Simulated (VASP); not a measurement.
All values below come from LDA (Ceperley-Alder, Perdew-Zunger), VASP's LDA PAW potentials (set 64) (plane waves; VASP 6.6.1). For the first row: Run with 400 eV cut-off, 13×13×13 Γ-centred mesh, tetrahedra with Blöchl corrections, potentials Si Sn_d.

```csv
system,energy (eV/atom)
"SiSn (relaxed from the rocksalt structure, space group Fm-3m)",-4.9417
Si (diamond),-5.9588
Sn (beta),-4.4897
```

The references are the elements' solids at the same level; no temperature or zero-point terms are added.

**Question.** What is the formation energy per atom of SiSn in this hypothetical rocksalt structure?

**Answer.** The references average (1×(-5.9588) + 1×(-4.4897))/2 = -5.2242 eV, so the formation energy is -4.9417 − (-5.2242) = 0.283 eV/atom.
